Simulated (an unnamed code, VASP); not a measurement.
**As (ladder As chain): VASP beside the unnamed code**

Aim: how closely do two programs agree when they are given the same cell, functional and k mesh? Of the first pair: The structure shown is the start of the unnamed-code relaxation below; VASP solves that cell, so the two are compared at the walk's first step.

Calculated with the unnamed code; plane waves, with VASP 6.6.1 beside it; PBE.

## (1) The structure

The cell holds 2 atoms: 2 As. Its edges and angles: a = 9.000 Å, b = 7.500 Å, c = 2.329 Å, α = 90.0°, β = 90.0°, γ = 90.0°. Vacuum lies along a and b. The structure's axis is c.

## (2) the unnamed code: relaxation, PBE

The unnamed code runs on its default PAW (the set named soft_2) files.

The two programs are compared at the cell with which this relaxation starts, whose forces are those of its first step.

input.yaml

```yaml
crystal:
  lattice:
    - [9.0, 0.0, 0.0]
    - [0.0, 7.5, 0.0]
    - [0.0, 0.0, 2.32883]
  atoms:
    - { symbol: As, position: [0.389462222, 0.5, 0.0], spin: 0.3 }
    - { symbol: As, position: [0.610537778, 0.5, 0.5], spin: 0.3 }
magnetization:
  spin_polarized: true
kpoints:
  mp_grid: { grid: [1, 1, 35] }
scf:
  occupations: { method: fermi_dirac, width: 0.05 }
hamiltonian:
  xc: pbe
relax:
  cell: { fix: [a, b, alpha, beta, gamma] }
  max_steps: 60
```

Run with:

```
$ dft run input.yaml --threads 4 --pin off --max-ram 8192MiB --backend cpu --events-out ev --progress --plain --runs-dir out
```

Numbers of over 12 decimals in the logs are rounded to 6 here.

Log:

```text
Engine: dft, aarch64-unknown-linux-gnu
Pseudopotentials: kind: paw
Pseudopotential: As, paw, valence charge 15, recommended cutoff 420 eV (normal), As.paw
Functional definition: PBE
  parameter kappa = 0.804
  parameter beta = 0.066725
  exchange = pbe_x(kappa = kappa, mu = beta*pi^2/3)
  correlation = pbe_c(beta = beta)
Crystal: 2 atoms, lattice volume = 157.196 Å³
Basis set: ecut = 420 eV, 3033 PW (Γ), exchange–correlation on 128×108×32 points (8 copies of the dense FFT grid, shifted against one another)
Bands: 20, of which v1, the nominal top of the filled ones, is band 15 counted from 1 (14 counted from 0)
Symmetry: 8 space group operations
Space group: Pmma (ITA 51), of the structure as read, at distance tolerance 5.4e-5 Å
Magnetic group: BNS 51.289 (UNI 387), of the structure as read, at distance tolerance 5.4e-5 Å
k-points: 18 of 35
Non-local potential: As, projectors of the file, l = 0: 2, l = 1: 2, l = 2: 3, l = 3: 1
PAW form: soft (Blöchl's): semilocal exchange-correlation on the pseudo side does not see the compensation charge
PAW one-centre angular grid: As, 590 points (default); XC on 64 Gauss nodes
Initial density: superposition of atomic densities (neutral atoms: chi_scale 0, normalization atom)
Starting moments: Σ|m| = 0.6 μB on 2 of 2 sites
Initial wavefunctions: pseudopotential atomic-orbital guess
Functional: x = pbe(κ = 0.804, μ = 0.219515), c = pbe(β = 0.066725)
iter 1 solved again at ethr=1.46e-3 eV; its pass at ethr=3.10e-3 eV (dr2=4.37e-1 eV) is discarded
SCF iter   1: F=—  HF=-9709.522969 eV  |F-HF|=—  |Δ(HF+E_count)|=         —  Δρ=1.36e-2 (↑1.36e-2 ↓1.36e-2)  dr2=4.53e-1  dr2_m=2.26e-1  M=0.018 μB ∫|m|=0.021 μB  β_m=0.30  ethr=1.46e-3  ⟨swp⟩=1.0  Hψ=4578  notcnv=0
preconditioner: auto → Resta (q_TF=auto, 2.070 Å⁻¹)  ε∞=1.8  [insulator: Δε(μ)=0.207 eV  Ē_g=9.793 eV  σ=0.050 eV  W_gap=0.76  n_scr=20 (ndim 8)  ℏωp=8.8 eV  f_vac=0.639  D(μ)=0.42/eV (n_scr^D=0)  ε∞_Penn≈1.8  vacuum switching on, ρ_ref=7.0e-3 e/Å³]
spin=Collinear: Resta preconditioning applied to the charge; magnetization (m = ρ↑ − ρ↓) channel mixes plain (no charge-response kernel on spin).
SCF iter   2: F=—  HF=-9709.443538 eV  |F-HF|=—  |Δ(HF+E_count)|=   7.94e-2  Δρ=9.64e-3 (↑9.64e-3 ↓9.28e-3)  dr2=1.51e-1  dr2_m=1.11e-1  M=0.023 μB ∫|m|=0.024 μB  β_m=0.30  ethr=1.46e-3  ⟨swp⟩=2.4  Hψ=1025  notcnv=0  defer=2
SCF iter   3: F=—  HF=-9709.419772 eV  |F-HF|=—  |Δ(HF+E_count)|=   2.38e-2  Δρ=6.54e-3 (↑6.54e-3 ↓6.13e-3)  dr2=1.88e-2  dr2_m=5.41e-2  M=0.040 μB ∫|m|=0.040 μB  β_m=0.30  ethr=5.04e-4  ⟨swp⟩=3.0  Hψ=1286  notcnv=0  defer=2
SCF iter   4: F=—  HF=-9709.424951 eV  |F-HF|=—  |Δ(HF+E_count)|=   5.18e-3  Δρ=4.53e-3 (↑4.27e-3 ↓4.53e-3)  dr2=1.41e-2  dr2_m=2.70e-2  M=0.026 μB ∫|m|=0.027 μB  β_m=0.30  ethr=6.27e-5  ⟨swp⟩=2.7  Hψ=1500  notcnv=0  defer=4
SCF iter   5: F=—  HF=-9709.423502 eV  |F-HF|=—  |Δ(HF+E_count)|=   1.45e-3  Δρ=3.08e-3 (↑3.04e-3 ↓3.08e-3)  dr2=1.52e-3  dr2_m=1.33e-2  M=0.025 μB ∫|m|=0.026 μB  β_m=0.30  ethr=4.69e-5  ⟨swp⟩=2.7  Hψ=1204  notcnv=0  defer=4
SCF iter   6: F=—  HF=-9709.424357 eV  |F-HF|=—  |Δ(HF+E_count)|=   8.55e-4  Δρ=2.16e-3 (↑2.14e-3 ↓2.16e-3)  dr2=2.89e-4  dr2_m=6.63e-3  M=0.019 μB ∫|m|=0.020 μB  β_m=0.30  ethr=5.05e-6  ⟨swp⟩=2.0  Hψ=1099  notcnv=0  defer=4
SCF iter   7: F=—  HF=-9709.424798 eV  |F-HF|=—  |Δ(HF+E_count)|=   4.42e-4  Δρ=1.52e-3 (↑1.51e-3 ↓1.52e-3)  dr2=1.67e-5  dr2_m=3.30e-3  M=0.016 μB ∫|m|=0.016 μB  β_m=0.30  ethr=9.63e-7  ⟨swp⟩=1.9  Hψ=865  notcnv=0  defer=4
Mixer restart at iter 7: flushing history
spin-set hold released at iteration 7 (site moments contracting): the magnetisation degrees of freedom join the quasi-Newton model from the next iteration; the mixer history was flushed
SCF iter   8: F=—  HF=-9709.425067 eV  |F-HF|=—  |Δ(HF+E_count)|=   2.69e-4  Δρ=1.07e-3 (↑1.07e-3 ↓1.07e-3)  dr2=3.40e-6  dr2_m=1.65e-3  M=0.013 μB ∫|m|=0.013 μB  β_m=0.65  ethr=5.55e-8  ⟨swp⟩=2.4  Hψ=1090  notcnv=0  defer=4
SCF iter   9: F=—  HF=-9709.425385 eV  |F-HF|=—  |Δ(HF+E_count)|=   3.18e-4  Δρ=5.73e-5 (↑4.55e-5 ↓5.73e-5)  dr2=5.37e-6  dr2_m=3.46e-6  M=0.003 μB ∫|m|=0.003 μB  β_m=0.66  ethr=1.13e-8  ⟨swp⟩=2.8  Hψ=1297  notcnv=0  defer=4
SCF iter  10: F=—  HF=-9709.425397 eV  |F-HF|=—  |Δ(HF+E_count)|=   1.23e-5  Δρ=3.22e-5 (↑3.22e-5 ↓2.66e-5)  dr2=1.11e-6  dr2_m=1.18e-6  M=0.002 μB ∫|m|=0.002 μB  β_m=0.71  ethr=1.13e-8  ⟨swp⟩=2.9  Hψ=1367  notcnv=0  defer=4
SCF iter  11: F=—  HF=-9709.425399 eV  |F-HF|=—  |Δ(HF+E_count)|=   1.44e-6  Δρ=1.61e-5 (↑1.45e-5 ↓1.61e-5)  dr2=1.13e-7  dr2_m=3.31e-7  M=0.001 μB ∫|m|=0.001 μB  β_m=0.86  ethr=3.69e-9  ⟨swp⟩=3.0  Hψ=1318  notcnv=0  defer=4
SCF iter  12: F=—  HF=-9709.425399 eV  |F-HF|=—  |Δ(HF+E_count)|=   5.69e-7  Δρ=7.64e-6 (↑6.65e-6 ↓7.64e-6)  dr2=2.80e-8  dr2_m=7.13e-8  M=0.000 μB ∫|m|=0.000 μB  β_m=0.79  ethr=3.33e-10  ⟨swp⟩=4.3  Hψ=2155  notcnv=0
[...]
SCF 7 converged in 6 iterations: F = -9710.601817 eV  dr2 = 4.11e-12
relax step   7: F+E_penalty+E_count = -9710.60181725 eV  Δ(F+E_penalty+E_count) = -1.945e-3 eV  max|allowed force component| = 4.830e-3 eV/Å  Δτ_max = 0.0000 Å  P = +0.038 GPa  Ω = 174.456 Å³  fix = [a, b, alpha, beta, gamma]  reactions: a -0.168, b +0.223 GPa  stress off target by 5.86e-2 GPa on what of the cell is left free  SCF on the basis re-selected at this cell (its energy is not comparable with the rows above)  (6 SCF iters)
[...]
relax step   8: F+E_penalty+E_count = -9710.60183732 eV  Δ(F+E_penalty+E_count) = -2.006e-5 eV  max|allowed force component| = 1.487e-3 eV/Å  Δτ_max = 0.0005 Å  P = +0.023 GPa  Ω = 174.574 Å³  energy of the carried Pulay correction = -3.952e-6 eV  fix = [a, b, alpha, beta, gamma]  reactions: a -0.155, b +0.223 GPa  (5 SCF iters, dr2 threshold 8.57e-9 eV, accepted)
[...]
relax step   9: F+E_penalty+E_count = -9710.60184022 eV  Δ(F+E_penalty+E_count) = -2.902e-6 eV  max|allowed force component| = 1.484e-3 eV/Å  Δτ_max = 0.0000 Å  P = +0.023 GPa  Ω = 174.574 Å³  fix = [a, b, alpha, beta, gamma]  reactions: a -0.155, b +0.223 GPa  stress off target by 2.32e-3 GPa on what of the cell is left free  SCF on the basis re-selected at this cell (its energy is not comparable with the rows above)  (4 SCF iters)
basis re-selected at this cell: Δ(F+E_penalty+E_count) = -2.902e-6 eV, ΔP = -0.000 GPa vs the last step (what re-selecting the basis moved, of the pressure what is left beyond the Pulay correction that the steps carried, after the strain that the cell walked since its last selection, with what the two solves' SCF thresholds leave and, on support functions, any second-order correction that the steps lacked; it is no m [...]
SCF converged after 4 iterations
Magnetization: -0.0000 μB (15.0000 up, 15.0000 down)
Absolute magnetization: 0.0000 μB (∫|ρ↑−ρ↓|, with the PAW one-centre terms)
Spin contamination: 0.0000 ħ² per cell (⟨S²⟩ above its minimum at these occupations)
Per-site moments (μB) at R_I (Å): [(-2.609410042252547e-8, 1.066839), (-2.6094100165832607e-8, 1.066839)]
Free energy (F): -9710.601840 eV
Harris-Foulkes:  -9710.601840 eV  (|F-HF|=1.38e-8)
Internal energy: -9710.594912 eV  (E = F + TS)
E sigma→0 (E₀):  -9710.598376 eV
Entropy (-TS):   -0.006928 eV (-3.464 meV/atom)
Fermi energy:    -0.887156 eV
--- Per-component energies (eV) ---
  E_band       = -803.645306
  E_kinetic    = 202.917328
  E_local      = -8624.192112  (includes V_loc(G=0)·N_el)
  E_nonlocal   = -1341.773398
  E_hartree    = 4324.198709
  E_xc         = -156.592742
  E_vxc        = -155.727324  (∫ρ·V_xc dr)
  E_paw        = -3668.694228  (= ΣΔE_a)
  E_vpaw       = 466.732738  (= ΣTr[D̂ρ^β])
  E_aug_tail   = 0.000017  (compensation charges beyond the density's cutoff)
  E_ewald      = -446.458487
  E_smearing   = -0.006928  (= −TS)
  E_closure    = 0.000000  (closes the sum)
  Σ components = -9710.601840   (vs F -9710.601840, Δ=0.00e0)
--- Forces (eV/Å), atoms counted from 1 ---
  atom   1  As    -0.00148426    -0.00000000    -0.00000000
  atom   2  As     0.00148426     0.00000000     0.00000000
  max |Σ_I F_I| component: 0.00e0 eV/Å
--- Stress (GPa, compression-positive) ---
       -0.155102       0.000000      -0.000000
        0.000000       0.222993      -0.000000
       -0.000000      -0.000000       0.002322
  P = ⅓ Tr σ = 0.0234 GPa (0.234 kbar)
--- Relaxed structure (7 steps of the walk, 7 accepted, 2 SCFs on fresh bases) ---
  F+E_penalty+E_count = -9710.60184022 eV   max|allowed force component| = 1.484e-3 eV/Å   (the final SCF, on the basis selected at the relaxed cell)
  cell:  # Å, volume = 174.5737 Å³
    - [9.0, 0, 0]
    - [0, 7.5, 0]
    - [0, 0, 2.586277]
  atoms:
    - { symbol: As, position: [0.374393, 0.5, 0] }
    - { symbol: As, position: [0.625607, 0.5, 0.5] }
```

Elapsed: 18 s, on 4 threads of Arm Neoverse V1, shared host.

## (3) VASP: single point, PBE, start cell, pair 1

The same cell, functional, mesh and smearing now go to VASP, with its own data sets.

Lines of VASP's logs that name or quote its potential files are left out.

INCAR

```
SYSTEM = As
PREC = Accurate
ENCUT = 400
EDIFF = 1E-06
NELM = 200
ISMEAR = -1
SIGMA = 0.05
LREAL = .FALSE.
ALGO = Normal
GGA = PE
NBANDS = 12
ISPIN = 2
MAGMOM = -0 -0
LORBIT = 11
LWAVE = .FALSE.
LCHARG = .FALSE.
ISIF = 2
LASPH = .TRUE.
GGA_COMPAT = .FALSE.
```

POSCAR

```
As
1.0
    9.0000000000      0.0000000000      0.0000000000
    0.0000000000      7.5000000000      0.0000000000
    0.0000000000      0.0000000000      2.3288300000
As
2
Direct
    0.3894622222      0.5000000000      0.0000000000
    0.6105377778      0.5000000000      0.5000000000
```

KPOINTS

```
Automatic mesh
0
Gamma
1 1 35
0 0 0
```

The projector-augmented-wave data sets are As (PBE family, release 64).

Run with:

```
$ mpirun -np 1 vasp_std
```

Log:

```text
[banner, memory and clock lines left out]
running    1 mpi-ranks, on    1 nodes
 distrk:  each k-point on    1 cores,    1 groups
 distr:  one band on    1 cores,    1 groups

 POSCAR found type information on POSCAR As
 POSCAR found :  1 types and       2 ions
 LDA part: xc-table for (Slater+PW92), standard interpolation
 POSCAR, INCAR and KPOINTS ok, starting setup
 FFT: planning ... GRIDC
 FFT: planning ... GRID_SOFT
 FFT: planning ... GRID
 WAVECAR not read
 entering main loop
       N       E                     dE             d eps       ncg     rms          rms(c)
DAV:   1     0.511484098834E+02    0.51148E+02   -0.30894E+03   864   0.482E+02
DAV:   2    -0.259299892617E+01   -0.53741E+02   -0.45637E+02  1224   0.939E+01
DAV:   3    -0.655439285917E+01   -0.39614E+01   -0.39301E+01  1116   0.318E+01
DAV:   4    -0.661574525189E+01   -0.61352E-01   -0.61337E-01  1052   0.464E+00
DAV:   5    -0.661686277285E+01   -0.11175E-02   -0.11175E-02  1140   0.541E-01    0.516E+00
DAV:   6    -0.649924366522E+01    0.11762E+00   -0.12507E-01   952   0.151E+00    0.296E+00
DAV:   7    -0.645027072217E+01    0.48973E-01   -0.15491E-01  1024   0.162E+00    0.364E-01
DAV:   8    -0.644736884776E+01    0.29019E-02   -0.37077E-02   956   0.830E-01    0.180E-01
DAV:   9    -0.644585909155E+01    0.15098E-02   -0.37139E-03  1108   0.297E-01    0.814E-02
DAV:  10    -0.644623522509E+01   -0.37613E-03   -0.55808E-04   920   0.124E-01    0.591E-02
DAV:  11    -0.644652747422E+01   -0.29225E-03   -0.27562E-04   880   0.940E-02    0.455E-02
DAV:  12    -0.644665983721E+01   -0.13236E-03   -0.18429E-04   992   0.593E-02    0.178E-02
DAV:  13    -0.644690881552E+01   -0.24898E-03   -0.46795E-05   912   0.409E-02    0.162E-02
DAV:  14    -0.644703414718E+01   -0.12533E-03   -0.12146E-05   920   0.196E-02    0.844E-03
DAV:  15    -0.644706031759E+01   -0.26170E-04   -0.68479E-06   960   0.123E-02    0.373E-03
DAV:  16    -0.644706926999E+01   -0.89524E-05   -0.84056E-07   876   0.515E-03    0.128E-03
DAV:  17    -0.644707279782E+01   -0.35278E-05   -0.10171E-06   904   0.506E-03    0.495E-04
DAV:  18    -0.644707310255E+01   -0.30472E-06   -0.57961E-08   836   0.154E-03
   1 F= -.64470731E+01 E0= -.64418524E+01  d E =-.104415E-01  mag=     0.0000
```

[end of part 1 of 2]

[Lines on the potential files, build, host, timing and source positions are cut from VASP's logs without a mark.]

[Logs are printed without paths, hosts, clocks, repeated set-up lines and the standing remarks that a program may print on its own settings, such as how far it seeks lower states.]

[Hosts, paths, dates, database ids (printed as entryN), source tags and the programs' standing remarks are cut or masked in the printed files.]

[VASP runs that did not converge can be left out without a line of their own.]
